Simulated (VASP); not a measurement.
Method: PBE GGA, VASP's PBE PAW potentials (set 64) (plane waves; VASP).

The input files of a VASP run:

INCAR:
```
SYSTEM = Co2Si
PREC = Accurate
ENCUT = 400
EDIFF = 1E-7
NELM = 100
ALGO = Normal
LREAL = .FALSE.
LASPH = .TRUE.
ISMEAR = 0
SIGMA = 0.05
GGA = PE
LMAXMIX = 4
ISPIN = 2
MAGMOM = ...
LORBIT = 11
LWAVE = .FALSE.
LCHARG = .FALSE.
ICHARG = 11
```

**KPOINTS**
```
k-points along high-symmetry lines
7
Line-mode
Reciprocal
  0.000000   0.000000   0.000000 ! GAMMA
  0.000000   0.500000   0.000000 ! X

  0.000000   0.500000   0.000000 ! X
 -0.500000   0.500000   0.000000 ! S

 -0.500000   0.500000   0.000000 ! S
 -0.500000   0.000000   0.000000 ! Y

 -0.500000   0.000000   0.000000 ! Y
  0.000000   0.000000   0.000000 ! GAMMA

  0.000000   0.000000   0.000000 ! GAMMA
  0.000000   0.000000   0.500000 ! Z

  0.000000   0.000000   0.500000 ! Z
  0.000000   0.500000   0.500000 ! U

  0.000000   0.500000   0.500000 ! U
 -0.500000   0.500000   0.500000 ! R

 -0.500000   0.500000   0.500000 ! R
 -0.500000   0.000000   0.500000 ! T

 -0.500000   0.000000   0.500000 ! T
  0.000000   0.000000   0.500000 ! Z

  0.000000   0.500000   0.000000 ! X
  0.000000   0.500000   0.500000 ! U

 -0.500000   0.000000   0.000000 ! Y
 -0.500000   0.000000   0.500000 ! T

 -0.500000   0.500000   0.000000 ! S
 -0.500000   0.500000   0.500000 ! R
```

**POSCAR**
```
Co2Si
1
    3.7105003392    -0.0000000000     0.0000000000
    0.0000000000     4.8739784759     0.0000000000
    0.0000000000     0.0000000000     7.0333021083
Co Si
8 4
Direct
  0.2500000000   0.5363730430   0.7823936495
  0.2500000000   0.0363730430   0.7176063505
  0.7500000000   0.4636269570   0.2176063505
  0.7500000000   0.9636269570   0.2823936495
  0.2500000000   0.1738113322   0.0648863733
  0.2500000000   0.6738113322   0.4351136267
  0.7500000000   0.8261886678   0.9351136267
  0.7500000000   0.3261886678   0.5648863733
  0.2500000000   0.7029816758   0.1055922317
  0.2500000000   0.2029816758   0.3944077683
  0.7500000000   0.2970183242   0.8944077683
  0.7500000000   0.7970183242   0.6055922317
```

POTCAR, in this order: Co Si (PBE.64 set). Program: vasp_std. Read from the step before: CHGCAR.

Output of the run:

File OUTCAR:
```
 ion  position               nearest neighbor table
   1  0.250  0.536  0.782-  11 2.33  11 2.33   9 2.41   2 2.48   2 2.48   6 2.53   7 2.57   7 2.57
                            12 2.57  12 2.57   8 2.61   8 2.61   5 2.66
   2  0.250  0.036  0.718-  12 2.33  12 2.33  10 2.41   1 2.48   1 2.48   5 2.53   8 2.57   8 2.57
                            11 2.57  11 2.57   7 2.61   7 2.61   6 2.66
   3  0.750  0.464  0.218-   9 2.33   9 2.33  11 2.41   4 2.48   4 2.48   8 2.53   5 2.57   5 2.57
                            10 2.57  10 2.57   6 2.61   6 2.61   7 2.66
   4  0.750  0.964  0.282-  10 2.33  10 2.33  12 2.41   3 2.48   3 2.48   7 2.53   6 2.57   6 2.57
                             9 2.57   9 2.57   5 2.61   5 2.61   8 2.66
   5  0.250  0.174  0.065-  11 2.29  11 2.29   9 2.31  10 2.32   2 2.53   3 2.57   3 2.57   9 2.60
                             4 2.61   4 2.61   1 2.66   7 2.67   7 2.67
   6  0.250  0.674  0.435-  12 2.29  12 2.29  10 2.31   9 2.32   1 2.53   4 2.57   4 2.57  10 2.60
                             3 2.61   3 2.61   2 2.66   8 2.67   8 2.67
   7  0.750  0.826  0.935-   9 2.29   9 2.29  11 2.31  12 2.32   4 2.53   1 2.57   1 2.57  11 2.60
                             2 2.61   2 2.61   3 2.66   5 2.67   5 2.67
   8  0.750  0.326  0.565-  10 2.29  10 2.29  12 2.31  11 2.32   3 2.53   2 2.57   2 2.57  12 2.60
                             1 2.61   1 2.61   4 2.66   6 2.67   6 2.67
   9  0.250  0.703  0.106-   7 2.29   7 2.29   5 2.31   6 2.32   3 2.33   3 2.33   1 2.41   4 2.57
                             4 2.57   5 2.60  11 3.09  11 3.09
  10  0.250  0.203  0.394-   8 2.29   8 2.29   6 2.31   5 2.32   4 2.33   4 2.33   2 2.41   3 2.57
                             3 2.57   6 2.60  12 3.09  12 3.09
  11  0.750  0.297  0.894-   5 2.29   5 2.29   7 2.31   8 2.32   1 2.33   1 2.33   3 2.41   2 2.57
                             2 2.57   7 2.60   9 3.09   9 3.09
  12  0.750  0.797  0.606-   6 2.29   6 2.29   8 2.31   7 2.32   2 2.33   2 2.33   4 2.41   1 2.57
                             1 2.57   8 2.60  10 3.09  10 3.09
  LATTYP: Found a simple orthorhombic cell.
 ALAT       =     3.7105003392
 B/A-ratio  =     1.3135636788
 C/A-ratio  =     1.8955131291
 Subroutine PRICEL returns:
 Original cell was already a primitive cell.
 Subroutine GETGRP returns: Found  8 space group operations
The static configuration has the point symmetry S_2 .
 The point group associated with its full space group is D_2h.
The dynamic configuration has the point symmetry S_2 .
The overall configuration has the point symmetry S_2 .
 Subroutine INISYM returns: Found  8 space group operations
   k-points           NKPTS =     84   k-points in BZ     NKDIM =     84   number of bands    NBANDS=     53
   number of dos      NEDOS =    301   number of ions     NIONS =     12
   total plane-waves  NPLWV =  36864
   dimension x,y,z NGX =    24 NGY =   32 NGZ =   48
   dimension x,y,z NGXF=    48 NGYF=   64 NGZF=   96
   ions per type =               8   4
   PREC   = accura    normal or accurate (medium, high low for compatibility)
   ISTART =      0    job   : 0-new  1-cont  2-samecut
   ICHARG =     11    charge: 1-file 2-atom 10-const
   ISPIN  =      2    spin polarized calculation?
   LNONCOLLINEAR =      F non collinear calculations
   LSORBIT =      F    spin-orbit coupling
   INIWAV =      1    electr: 0-lowe 1-rand  2-diag
   ENCUT  =  400.0 eV  29.40 Ry    5.42 a.u.   6.05  7.95 11.47*2*pi/ulx,y,z
   NELM   =    100;   NELMIN=  2; NELMDL= -5     # of ELM steps
   EDIFF  = 0.1E-06   stopping-criterion for ELM
   LREAL  =      F    real-space projection
   NLSPLINE    = F    spline interpolate recip. space projectors
   LMAXMIX     =    4 max onsite mixed and CHGCAR
   VOSKOWN=      0    Vosko Wilk Nusair interpolation
   EDIFFG = 0.1E-05   stopping-criterion for IOM
   NSW    =      0    number of steps for IOM
   NBLOCK =      1;   KBLOCK =      1    inner block; outer block
   IBRION =     -1    ionic relax: 0-MD 1-quasi-New 2-CG
   NFREE  =      0    steps in history (QN), initial steepest desc. (CG)
   ISIF   =      2    stress and relaxation
   ISYM   =      2    0-nonsym 1-usesym 2-fastsym
   TEIN   =    0.0    initial temperature
   TEBEG  =    0.0;   TEEND  =   0.0 temperature during run
   SMASS  =  -3.00    Nose mass-parameter (am)
   PSTRESS=    0.0 pullay stress
   NELECT =      88.0000    total number of electrons
   EFERMI =   0.00;   METHOD = LEGACY
   ISMEAR =     0;   SIGMA  =   0.05  broadening in eV -4-tet -1-fermi 0-gaus
   IALGO  =     38    algorithm
   LDIAG  =      T    sub-space diagonalisation (order eigenvalues)
   IMIX   =      4    mixing-type and parameters
     AMIX     =   0.40;   BMIX     =  1.00
...
```

OSZICAR:
```
       N       E                     dE             d eps       ncg     rms          rms(c)
DAV:   1     0.586991934332E+03    0.58699E+03   -0.32202E+04 17808   0.171E+03
DAV:   2    -0.275240782033E+02   -0.61452E+03   -0.59864E+03 17808   0.396E+02
DAV:   3    -0.812525897359E+02   -0.53729E+02   -0.49499E+02 18803   0.142E+02
DAV:   4    -0.837421133814E+02   -0.24895E+01   -0.24482E+01 20209   0.299E+01
DAV:   5    -0.838381535611E+02   -0.96040E-01   -0.95943E-01 22091   0.504E+00
DAV:   6    -0.838436562122E+02   -0.55027E-02   -0.55023E-02 25904   0.109E+00
DAV:   7    -0.838437469864E+02   -0.90774E-04   -0.90774E-04 24813   0.126E-01
DAV:   8    -0.838437487088E+02   -0.17224E-05   -0.17215E-05 25677   0.194E-02
DAV:   9    -0.838437487412E+02   -0.32393E-07   -0.31493E-07 15716   0.296E-03
   1 F= -.83843749E+02 E0= -.83837464E+02  d E =-.125699E-01  mag=     2.1498
```

### OUTCAR
```



 magnetization (x)

# of ion       s       p       d       tot
------------------------------------------
    1       -0.001  -0.006   0.384   0.376
    2       -0.001  -0.006   0.384   0.376
    3       -0.001  -0.006   0.384   0.376
    4       -0.001  -0.006   0.384   0.376
    5       -0.003  -0.009   0.248   0.235
    6       -0.003  -0.009   0.248   0.235
    7       -0.003  -0.009   0.248   0.235
    8       -0.003  -0.009   0.248   0.235
    9       -0.003  -0.013   0.000  -0.016
   10       -0.003  -0.013   0.000  -0.016
   11       -0.003  -0.013   0.000  -0.016
   12       -0.003  -0.013   0.000  -0.016
--------------------------------------------------
tot         -0.028  -0.116   2.527   2.383
```
(Selected blocks of OUTCAR.)

### OUTCAR
```
 val. band max:       11.5700686190   @ k =  -0.1667   0.5000   0.0000

 cond. band min:      11.5734551467   @ k =   0.0000   0.0000   0.0833



 spin component 1

 k-point     1 :       0.0000    0.0000    0.0000
  band No.  band energies     occupation
      1      -0.7063      1.00000
      2       1.7420      1.00000
      3       2.0734      1.00000
      4       3.9612      1.00000
      5       5.5108      1.00000
      6       5.7380      1.00000
      7       6.6544      1.00000
      8       6.7892      1.00000
      9       7.0915      1.00000
     10       7.4464      1.00000
     11       7.5307      1.00000
     12       7.6915      1.00000
     13       7.9005      1.00000
     14       8.0118      1.00000
     15       8.1049      1.00000
     16       8.1833      1.00000
     17       8.3766      1.00000
     18       8.5617      1.00000
     19       8.6899      1.00000
     20       8.8006      1.00000
     21       8.9896      1.00000
     22       9.0062      1.00000
     23       9.3180      1.00000
     24       9.4482      1.00000
     25       9.8218      1.00000
     26       9.8363      1.00000
     27       9.9125      1.00000
     28       9.9784      1.00000
     29      10.1154      1.00000
     30      10.1329      1.00000
     31      10.2913      1.00000
     32      10.4243      1.00000
     33      10.4841      1.00000
     34      10.5297      1.00000
     35      10.5326      1.00000
     36      10.6845      1.00000
     37      10.7881      1.00000
     38      10.7929      1.00000
     39      10.8472      1.00000
     40      11.1468      1.00000
     41      11.1476      1.00000
     42      11.1779      1.00000
     43      11.3080      1.00000
     44      11.3882      1.00000
     45      11.4793      0.99573
     46      11.5114      0.95763
     47      11.9479      0.00000
     48      12.3332      0.00000
     49      13.1986      0.00000
     50      13.5715      0.00000
...
```

The density is held fixed in this step, so its total energy and stress have no physical meaning. The run started spin-polarised and ended as a ferromagnetic metal, with all Co moments parallel. The site moments are summed over the k-points of the path, not over a full mesh, so they are only rough.

The compound is Co2Si in the sg62 structure. It was relaxed first.
